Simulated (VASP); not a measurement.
# LuSi2Os2 (P1) in VASP: single point with r2SCAN

Aim: the single point of LuSi2Os2 with r2SCAN.

All numbers are computed with VASP 6.6.1; they aren't measurements. Logs are shortened: lines on timing, memory, paths and dates and some standing lists are left out, and cuts for length are marked.

## 1. The cell of the first run

The typed cell holds 5 atoms: a = 3.904 Å, b = 4.017 Å, c = 5.410 Å, α = 67.83°, β = 68.92°, γ = 90.30°.

## 2. Single point, r2SCAN

POSCAR reads:

```
LuSi2Os2
1.0
   -0.0104420000      3.9041770000     -0.0018540000
    4.0164730000     -0.0104420000     -0.0186870000
    2.0247280000      1.9490210000     -4.6226910000
Os Lu Si
2 1 2
Direct
    0.7157750000      0.2689520000      0.4975460000
    0.2903510000      0.7511240000      0.4794460000
    0.0024100000      0.9776810000      0.9782830000
    0.3713940000      0.3061120000      0.2602260000
    0.5974450000      0.6440440000      0.7724500000
```

INCAR.step1 reads:

```
SYSTEM = LuSi2Os2
PREC = Accurate
ENCUT = 520
ISMEAR = 0
SIGMA = 0.2922
LREAL = .False.
LASPH = .True.
NELM = 80
NBANDS = 32
GGA = PE
ALGO = Normal
EDIFF = 1E-4
LWAVE = .True.
LCHARG = .False.
```

INCAR.step2 reads:

```
SYSTEM = LuSi2Os2
PREC = Accurate
ENCUT = 520
EDIFF = 1E-6
ISMEAR = 0
SIGMA = 0.2922
LREAL = .False.
LASPH = .True.
NELM = 80
ALGO = Normal
ISIF = 2
LWAVE = .False.
LCHARG = .True.
METAGGA = R2SCAN
LMIXTAU = .True.
LELF = .True.
LVHAR = .True.
NBANDS = 32
ISTART = 1
```

KPOINTS reads:

```
Automatic mesh
0
Gamma
  5 5 4
  0.5 0 0.5
```

Potentials or basis: VASP PAW PBE potentials, release 64 (Os, Lu, Si).

Launch:

```
$ cat potpaw_PBE.64/Os/POTCAR potpaw_PBE.64/Lu/POTCAR potpaw_PBE.64/Si/POTCAR > POTCAR
$ cp INCAR.step1 INCAR
$ mpirun -np 1 vasp_std > vasp.out
$ cp INCAR.step2 INCAR
$ mpirun -np 1 vasp_std > vasp.out
```

OUTCAR:

```text
SYSTEM = LuSi2Os2
   PREC = Accurate
   ENCUT = 520
   EDIFF = 1E-6
   ISMEAR = 0
   LREAL = .False.
   LASPH = .True.
   NELM = 80
   ISIF = 2
   METAGGA = R2SCAN
   ISTART = 1

 ion  position               nearest neighbor table
   1  0.716  0.269  0.498-   4 2.14   5 2.32   4 2.39   5 2.43   2 2.55   2 2.71   3 2.89   2 2.91
                             3 2.99   3 3.03   2 3.07   3 3.28
   2  0.290  0.751  0.479-   4 2.05   5 2.23   4 2.46   5 2.53   1 2.55   1 2.71   1 2.91   3 2.93
                             3 3.01   1 3.07   3 3.11   3 3.13
   3  0.002  0.978  0.978-   5 2.78   5 2.81   1 2.89   2 2.93   1 2.99   4 3.00   2 3.01   1 3.03
                             4 3.04   5 3.10   2 3.11   2 3.13   4 3.13   5 3.16   4 3.19   1 3.28
   4  0.371  0.306  0.260-   2 2.05   1 2.14   5 2.28   1 2.39   2 2.46   3 3.00   3 3.04   3 3.13
                             3 3.19   3 3.32
   5  0.597  0.644  0.772-   2 2.23   4 2.28   1 2.32   1 2.43   2 2.53   3 2.78   3 2.81   3 3.10
                             3 3.16

  LATTYP: Found a triclinic cell.
 ALAT       =     5.4144885718
 B/A-ratio  =     0.7418115287
 C/A-ratio  =     0.7210637445
 COS(alpha) =     0.0052720610
 COS(beta)  =     0.3616957782
 COS(gamma) =     0.3807788215

  Lattice vectors:

 A1 = (   2.0351700000,  -1.9551560000,  -4.6208370000)
 A2 = (   4.0164730000,  -0.0104420000,  -0.0186870000)
 A3 = (   0.0104420000,  -3.9041770000,   0.0018540000)

Analysis of symmetry for initial positions (statically):
=====================================================================
 Subroutine PRICEL returns:
 Original cell was already a primitive cell.

 Routine SETGRP: Setting up the symmetry group for a
 triclinic supercell.

 Subroutine GETGRP returns: Found  1 space group operations
 (whereof  1 operations were pure point group operations)
 out of a pool of  2 trial point group operations.

The static configuration has the point symmetry C_1 .

Analysis of symmetry for dynamics (positions and initial velocities):
=====================================================================
 Subroutine PRICEL returns:
 Original cell was already a primitive cell.

 Routine SETGRP: Setting up the symmetry group for a
 triclinic supercell.

 Subroutine GETGRP returns: Found  1 space group operations
 (whereof  1 operations were pure point group operations)
 out of a pool of  2 trial point group operations.

The dynamic configuration has the point symmetry C_1 .

 Subroutine INISYM returns: Found  1 space group operations
 (whereof  1 operations are pure point group operations),
 and found     1 'primitive' translations

[... 103 lines left out ...]
   NSW    =      0    number of steps for IOM
   IBRION =     -1    ionic relax: 0-MD 1-quasi-New 2-CG
   NFREE  =      0    steps in history (QN), initial steepest desc. (CG)
   ISIF   =      2    stress and relaxation
   ISYM   =      2    0-nonsym 1-usesym 2-fastsym
   POTIM  = 0.5000    time-step for ionic-motion
   TEBEG  =    0.0;   TEEND  =   0.0 temperature during run
   PSTRESS=    0.0 pullay stress
   NELECT =      49.0000    total number of electrons
   NUPDOWN=      -1.0000    fix difference up-down
   EMIN   =  10.00;   EMAX   =-10.00  energy-range for DOS
   EFERMI =   0.00;   METHOD = LEGACY
   ISMEAR =     0;   SIGMA  =   0.29  broadening in eV -4-tet -1-fermi 0-gaus
   EFERMI_NEDOS =   21; number of points for ismear=-14 and -15
   IALGO  =     38    algorithm
   IMIX   =      4    mixing-type and parameters
     AMIX     =   0.40;   BMIX     =  1.00
     AMIX_MAG =   1.60;   BMIX_MAG =  1.00
  volume/ion in A,a.u.               =      14.47        97.62
  Fermi-wavevector in a.u.,A,eV,Ry     =   1.437838  2.717120 28.128391  2.067378
  Thomas-Fermi vector in A             =   2.556871
   LORBIT       =      0    0 simple, 1 ext, 2 COOP (PROOUT), +10 PAW based schemes
   METAGGA = R2SCAN    functional components
   LHFCALC =     F    Hartree Fock is set to
   AEXX    =    0.0000 exact exchange contribution
   IVDW    =     0    specifies the selected vdW correction
   LEPSILON=     F    determine dielectric tensor
   LRPA    =     F    only Hartree local field effects (RPA)
 non-spin polarized calculation
 Gauss-broadening in eV      SIGMA  =   0.29
  energy-cutoff  :      520.00
  volume of cell :       72.33
 maximum number of plane-waves:      1966
 NGX is ok and might be reduce to    30
   NGX = 15   NGY = 15   NGZ = 21

 number of electron      49.0000006 magnetization

 Free energy of the ion-electron system (eV)
  ---------------------------------------------------
  ext. energy  EPLUGINS =         0.00000000
  ---------------------------------------------------
  free energy    TOTEN  =      -162.77114094 eV

  energy without entropy =     -162.66748379  energy(sigma->0) =     -162.71931236

 E-fermi :   8.3477     XC(G=0): -13.8208

 val. band max:        8.3264387776   @ k =  -0.1000   0.0000   0.3750
 cond. band min:       8.3755778846   @ k =  -0.1000   0.4000   0.1250
 fundamental gap:      0.0491391070
 Fermi energy:         8.3476906598

 k-point     1 :       0.1000   -0.0000    0.1250
  band No.  band energies     occupation
      1     -49.0772      2.00000
      2     -19.2017      2.00000
      3     -19.1781      2.00000
      4     -19.0967      2.00000
      5      -4.3847      2.00000
      6      -0.7136      2.00000
[... 829 lines left out ...]
     31      13.2456      0.00000
     32      14.3807      0.00000

 [... further k-points ...]

------------------------ aborting loop because EDIFF is reached ----------------------------------------

  FORCE on cell =-STRESS in cart. coord.  units (eV):
  Direction    XX          YY          ZZ          XY          YZ          ZX
  --------------------------------------------------------------------------------------
  -------------------------------------------------------------------------------------
  Total       20.4113761     17.8338193     16.8403560     -0.1449915     -5.6530185      5.1616359
  in kB      452.1601200    395.0611582    373.0536035     -3.2119042   -125.2276927    114.3424095
  external PRESSURE =     406.7582939 kB  Pullay stress =       0.0000000 kB

 VOLUME and BASIS-vectors are now :
 -----------------------------------------------------------------------------
  energy-cutoff  :      520.00
  volume of cell :       72.33
      direct lattice vectors                 reciprocal lattice vectors
    -0.010442000  3.904177000 -0.001854000     0.001170979  0.256190598  0.108528078
     4.016473000 -0.010442000 -0.018687000     0.249486350  0.000719305  0.109577720
     2.024728000  1.949021000 -4.622691000    -0.001009006 -0.000105657 -0.216810704

 POSITION                                       TOTAL-FORCE (eV/Angst)
 -----------------------------------------------------------------------------------
      2.08016      3.76143     -2.30635        -0.130967      5.578374     -1.385566
      3.98459      2.06019     -2.23091        -4.827211     -4.526750     -3.032742
      5.90756      1.90589     -4.54057         0.993859      0.009277     -0.745558
      1.75250      1.95398     -1.20935         5.406794     -3.325484      4.671437
      4.14455      3.83133     -3.58394        -1.442475      2.264583      0.492429
 -----------------------------------------------------------------------------------
    total drift:                               -0.004324      0.009053      0.014462

  FREE ENERGIE OF THE ION-ELECTRON SYSTEM (eV)
  ---------------------------------------------------
  free  energy   TOTEN  =      -162.7711409415 eV

  energy  without entropy=     -162.6674837884  energy(sigma->0) =     -162.71931236
```

OSZICAR.step1:

```text
N       E                     dE             d eps       ncg     rms          rms(c)
DAV:   1     0.304488941678E+03    0.30449E+03   -0.19436E+04  4672   0.433E+03
DAV:   2     0.808886608984E+00   -0.30368E+03   -0.28539E+03  3864   0.670E+02
DAV:   3    -0.378529550093E+02   -0.38662E+02   -0.36524E+02  3784   0.142E+02
DAV:   4    -0.404600688419E+02   -0.26071E+01   -0.25844E+01  4784   0.377E+01
DAV:   5    -0.405935935993E+02   -0.13352E+00   -0.13342E+00  4888   0.669E+00    0.303E+01
DAV:   6    -0.388727838035E+02    0.17208E+01   -0.50403E+00  5176   0.326E+01    0.128E+01
DAV:   7    -0.385653163638E+02    0.30747E+00   -0.12526E+00  5392   0.237E+01    0.682E+00
DAV:   8    -0.384935266776E+02    0.71790E-01   -0.42839E-01  5104   0.109E+01    0.114E+00
DAV:   9    -0.384910833300E+02    0.24433E-02   -0.54520E-02  5096   0.221E+00    0.662E-01
DAV:  10    -0.384889506189E+02    0.21327E-02   -0.85561E-03  4472   0.783E-01    0.311E-01
DAV:  11    -0.384889337208E+02    0.16898E-04   -0.19454E-03  4760   0.302E-01    0.180E-01
DAV:  12    -0.384889476877E+02   -0.13967E-04   -0.33183E-04  3632   0.130E-01
   1 F= -.38488948E+02 E0= -.38434692E+02  d E =-.108512E+00
```

It took 5.4 min on 1 thread of Intel Xeon Platinum 8488C (Sapphire Rapids), shared host; peak memory 0.29 GiB.

What came out:

```yaml
Free_energy: -162.7711 eV
Pressure: 40.7 GPa
Largest_force: 7.881 eV/Å
Band_gap_on_the_k_mesh: zero (an odd number of electrons rules out a gap without spin polarisation)
```

Forces on the atoms (eV/Å):
```
Os  -0.131  5.578 -1.386
Os  -4.827 -4.527 -3.033
Lu   0.994  0.009 -0.746
Si   5.407 -3.325  4.671
Si  -1.442  2.265  0.492
```

Caveat: the cell stands under pressure; the PAW data sets were made with another functional, which shifts forces and pressure a little; spin-orbit coupling is left out, which moves the levels of the heavy elements.
